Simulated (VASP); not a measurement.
# SrGaSnH: single point with PBE

Crystal: SrGaSnH.

```
Sr Sn H Ga
1.0
     4.57841    0.11924    0.04086
    -2.18594    3.73139    0.06564
     0.04732    0.11509    4.92007
Sr Sn H Ga
1 1 1 1
Direct
  0.99948 0.94994 0.02314
  0.35475 0.64543 0.46028
  0.74220 0.28434 0.10493
  0.68624 0.32150 0.61987
```

The cell was built by a generator and needn't be a form met in nature.

| Item | Value |
| --- | --- |
| Program | VASP 6.6.1 |
| Task | single point |
| Functional | PBE |
| Potentials or basis | VASP PAW PBE potentials, release 64 (Sr_sv, Sn_d, H, Ga_d) |
| Cutoff | 520 eV |
| k mesh | 4 × 4 × 3 |
| Occupations | fermi-dirac, width 0.1 eV |
| Spin | no spin polarisation |

The pressure is 2.1 GPa, the largest force is 0.890 eV/Å and the band gap on the k mesh is 0.21 eV, indirect (least direct gap 0.77 eV).

Forces in eV/Å, atoms in the order of the input:
```
Sr   0.396  0.132 -0.069
Sn  -0.318  0.012  0.562
H   -0.576  0.273 -0.621
Ga   0.497 -0.417  0.128
```

Stress tensor (GPa, compression positive):
```
 2.71 -1.99 -0.50
-1.99  3.80 -1.01
-0.50 -1.01 -0.13
```

Levels at points of the mesh, in eV from the valence-band top:
```
           k point  band 17  band 18  band 19  band 20  band 21  band 22
(0.00, 0.00, 0.00)    -2.47    -0.99    -0.43     0.34     2.80     2.85
(0.50, 0.00, 0.00)    -2.37    -1.70    -1.10     0.81     1.17     2.82
(0.00, 0.50, 0.00)    -2.20    -1.87    -1.52     0.35     1.10     2.61
(0.50, 0.50, 0.00)    -2.21    -1.71    -1.65     0.81     0.99     2.40
```

Wall time 110 s on 1 thread of Intel(R) Xeon(R) Platinum 8559C (Emerald Rapids) (shared host), peak memory 0.25 GiB.

Caveat: the k mesh is coarse (spacing up to 0.43 Å⁻¹), so the values aren't converged; spin-orbit coupling is left out, which moves the levels of the heavy elements; an odd mesh through Γ misses points on the zone boundary, where band edges often lie. Expect the measured gap to be larger: semilocal functionals such as PBE lack the derivative discontinuity.
